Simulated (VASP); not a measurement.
Level of theory: LDA (Ceperley-Alder, Perdew-Zunger), VASP's LDA PAW potentials (set 64) (plane waves; VASP).

A VASP calculation is set up with these files.

File POSCAR:
```
MoSe2
1.0
  1.5500186115  -2.6847123400   0.0000000000
  1.5500186115   2.6847123400   0.0000000000
  0.0000000000   0.0000000000  11.6008271809
Mo Se
2 4
Direct
  0.3333330000   0.6666670000   0.2500000000
  0.6666670000   0.3333330000   0.7500000000
  0.3333330000   0.6666670000   0.8945716009
  0.6666670000   0.3333330000   0.3945716009
  0.6666670000   0.3333330000   0.1054283991
  0.3333330000   0.6666670000   0.6054283991
```

**KPOINTS**
```
Automatic mesh
0
Gamma
8 8 2
0 0 0
```

**INCAR**
```
ALGO=Normal
EDIFF=1E-6
EDIFFG=-0.02
ENCUT=500
IBRION=2
ISIF=3
ISMEAR=0
LASPH=.True.
LCHARG=.False.
LMAXMIX=4
LREAL=.False.
LWAVE=.False.
NELM=100
NSW=40
PREC=Accurate
PSTRESS=200
SIGMA=0.05
SYSTEM=MoSe2
```

POTCAR, in this order: Mo_sv Se (LDA.64 set). Program: vasp_std.

The resulting files:

File OUTCAR:
```
 ion  position               nearest neighbor table
   1  0.333  0.667  0.250-   4 2.45   5 2.45   4 2.45   5 2.45   4 2.45   5 2.45
   2  0.667  0.333  0.750-   3 2.45   6 2.45   3 2.45   6 2.45   3 2.45   6 2.45
   3  0.333  0.667  0.895-   2 2.45   2 2.45   2 2.45
   4  0.667  0.333  0.395-   1 2.45   1 2.45   1 2.45
   5  0.667  0.333  0.105-   1 2.45   1 2.45   1 2.45
   6  0.333  0.667  0.605-   2 2.45   2 2.45   2 2.45
  LATTYP: Found a hexagonal cell.
 ALAT       =     3.1000383940
 C/A-ratio  =     3.7421559692
 Subroutine PRICEL returns:
 Original cell was already a primitive cell.
 Subroutine GETGRP returns: Found 24 space group operations
The static configuration has the point symmetry D_3d.
 The point group associated with its full space group is D_6h.
The dynamic configuration has the point symmetry D_3d.
 Subroutine INISYM returns: Found 24 space group operations
 Subroutine IBZKPT returns following result:
 Found     20 irreducible k-points:

 Following reciprocal coordinates:
            Coordinates               Weight
  0.000000  0.000000  0.000000      1.000000
  0.125000  0.000000  0.000000      6.000000
  0.250000  0.000000  0.000000      6.000000
  0.375000  0.000000  0.000000      6.000000
  0.500000  0.000000  0.000000      3.000000
  0.125000  0.125000  0.000000      6.000000
  0.250000  0.125000  0.000000     12.000000
  0.375000  0.125000  0.000000     12.000000
  0.250000  0.250000  0.000000      6.000000
  0.375000  0.250000  0.000000      6.000000
  0.000000  0.000000  0.500000      1.000000
  0.125000  0.000000  0.500000      6.000000
  0.250000  0.000000  0.500000      6.000000
  0.375000  0.000000  0.500000      6.000000
  0.500000  0.000000  0.500000      3.000000
  0.125000  0.125000  0.500000      6.000000
  0.250000  0.125000  0.500000     12.000000
  0.375000  0.125000  0.500000     12.000000
  0.250000  0.250000  0.500000      6.000000
  0.375000  0.250000  0.500000      6.000000
   k-points           NKPTS =     20   k-points in BZ     NKDIM =     20   number of bands    NBANDS=     31
   number of dos      NEDOS =    301   number of ions     NIONS =      6
   total plane-waves  NPLWV =  51840
   dimension x,y,z NGX =    24 NGY =   24 NGZ =   90
   dimension x,y,z NGXF=    48 NGYF=   48 NGZF=  180
   ions per type =               2   4
   PREC   = accura    normal or accurate (medium, high low for compatibility)
   ISTART =      0    job   : 0-new  1-cont  2-samecut
   ICHARG =      2    charge: 1-file 2-atom 10-const
   ISPIN  =      1    spin polarized calculation?
   LNONCOLLINEAR =      F non collinear calculations
   LSORBIT =      F    spin-orbit coupling
   INIWAV =      1    electr: 0-lowe 1-rand  2-diag
   ENCUT  =  500.0 eV  36.75 Ry    6.06 a.u.   5.65  5.65 21.15*2*pi/ulx,y,z
   NELM   =    100;   NELMIN=  2; NELMDL= -5     # of ELM steps
   EDIFF  = 0.1E-05   stopping-criterion for ELM
   LREAL  =      F    real-space projection
   NLSPLINE    = F    spline interpolate recip. space projectors
   LMAXMIX     =    4 max onsite mixed and CHGCAR
   VOSKOWN=      0    Vosko Wilk Nusair interpolation
   EDIFFG = -.2E-01   stopping-criterion for IOM
   NSW    =     40    number of steps for IOM
   NBLOCK =      1;   KBLOCK =     40    inner block; outer block
   IBRION =      2    ionic relax: 0-MD 1-quasi-New 2-CG
   NFREE  =      1    steps in history (QN), initial steepest desc. (CG)
   ISIF   =      3    stress and relaxation
   ISYM   =      2    0-nonsym 1-usesym 2-fastsym
   TEIN   =    0.0    initial temperature
   TEBEG  =    0.0;   TEEND  =   0.0 temperature during run
   SMASS  =  -3.00    Nose mass-parameter (am)
   PSTRESS=  200.0 pullay stress
   NELECT =      52.0000    total number of electrons
   EFERMI =   0.00;   METHOD = LEGACY
...
```

OSZICAR:
```
       N       E                     dE             d eps       ncg     rms          rms(c)
DAV:   1     0.478878513465E+03    0.47888E+03   -0.28487E+04  1360   0.157E+03
DAV:   2    -0.186158606220E+02   -0.49749E+03   -0.48713E+03  1459   0.422E+02
DAV:   3    -0.454722971219E+02   -0.26856E+02   -0.26494E+02  1568   0.844E+01
DAV:   4    -0.459911514209E+02   -0.51885E+00   -0.51775E+00  1487   0.110E+01
DAV:   5    -0.460001546768E+02   -0.90033E-02   -0.89998E-02  1507   0.126E+00    0.331E+01
DAV:   6    -0.447333289793E+02    0.12668E+01   -0.82698E+00  1545   0.173E+01    0.100E+01
DAV:   7    -0.445965059437E+02    0.13682E+00   -0.56085E+00  1393   0.114E+01    0.776E+00
DAV:   8    -0.443030539031E+02    0.29345E+00   -0.14589E+00  1453   0.664E+00    0.188E+00
DAV:   9    -0.443077682754E+02   -0.47144E-02   -0.92259E-02  1565   0.146E+00    0.995E-01
DAV:  10    -0.443026589705E+02    0.51093E-02   -0.28949E-02  1529   0.104E+00    0.956E-02
DAV:  11    -0.443027195308E+02   -0.60560E-04   -0.83267E-04  1464   0.170E-01    0.372E-02
DAV:  12    -0.443027141947E+02    0.53361E-05   -0.44243E-05  1476   0.353E-02    0.190E-02
DAV:  13    -0.443027134494E+02    0.74526E-06   -0.18133E-05  1455   0.231E-02    0.105E-02
DAV:  14    -0.443027132238E+02    0.22568E-06   -0.27042E-06  1067   0.106E-02
   1 F= -.32250327E+02 E0= -.32250270E+02  d E =-.322503E+02
```

File OUTCAR:
```
------------------------ aborting loop because EDIFF is reached ----------------------------------------
  FORCE on cell =-STRESS in cart. coord.  units (eV):
  Direction    XX          YY          ZZ          XY          YZ          ZX
  --------------------------------------------------------------------------------------
  Total       12.0439933     12.0440054     12.0616336      0.0000000      0.0000000      0.0000000
  in kB      199.8607267    199.8609280    200.1534545      0.0000000      0.0000000      0.0000000
  external PRESSURE =      -0.0416303 kB  Pullay stress =     200.0000000 kB
  volume of cell :       96.55
      direct lattice vectors                 reciprocal lattice vectors
     1.550018612 -2.684712340  0.000000000     0.322576772 -0.186239692  0.000000000
     1.550018612  2.684712340  0.000000000     0.322576772  0.186239692  0.000000000
     0.000000000  0.000000000 11.600827181     0.000000000  0.000000000  0.086200750
  FREE ENERGIE OF THE ION-ELECTRON SYSTEM (eV)
  ---------------------------------------------------
  free  energy   TOTEN  =       -44.3027132238 eV

  energy  without entropy=      -44.3025999046  energy(sigma->0) =      -44.30265656
  enthalpy is  TOTEN    =       -32.2503270681 eV   P V=       12.0523861557

 reached required accuracy - stopping structural energy minimisation
```
(Selected blocks of OUTCAR.)

OUTCAR:
```
 val. band max:        9.8415885756   @ k =   0.0000   0.0000   0.0000

 cond. band min:      10.0083904964   @ k =   0.2500   0.1250   0.0000


 Fermi energy:         9.9115345191

 k-point     1 :       0.0000    0.0000    0.0000
  band No.  band energies     occupation
      1     -51.2431      2.00000
      2     -51.2431      2.00000
      3     -25.7543      2.00000
      4     -25.7536      2.00000
      5     -25.3332      2.00000
      6     -25.3332      2.00000
      7     -25.3332      2.00000
      8     -25.3332      2.00000
      9      -6.8381      2.00000
     10      -6.0013      2.00000
     11      -5.6672      2.00000
     12      -4.3486      2.00000
     13       1.5520      2.00000
     14       4.0503      2.00000
     15       4.7169      2.00000
     16       6.8860      2.00000
     17       6.8860      2.00000
     18       6.9415      2.00000
     19       6.9415      2.00000
     20       7.5687      2.00000
     21       8.0012      2.00000
     22       8.0012      2.00000
     23       8.1920      2.00000
     24       8.1921      2.00000
     25       9.7526      1.99999
     26       9.8416      1.95211
     27      12.2038      0.00000
     28      12.2039      0.00000
     29      12.2440      0.00000
     30      12.2440      0.00000
     31      12.5138      0.00000

 k-point     2 :       0.1250    0.0000    0.0000
  band No.  band energies     occupation
      1     -51.2349      2.00000
      2     -51.2349      2.00000
      3     -25.7377      2.00000
      4     -25.7371      2.00000
      5     -25.4092      2.00000
      6     -25.4091      2.00000
      7     -25.3502      2.00000
      8     -25.3502      2.00000
      9      -6.5563      2.00000
     10      -5.8039      2.00000
     11      -5.3957      2.00000
     12      -4.2302      2.00000
     13       1.8739      2.00000
     14       4.3656      2.00000
     15       4.4919      2.00000
     16       6.2075      2.00000
     17       6.3669      2.00000
...
```

The compound is MoSe2 in the 2H layered structure. It was relaxed first under an external pressure of 20 GPa.
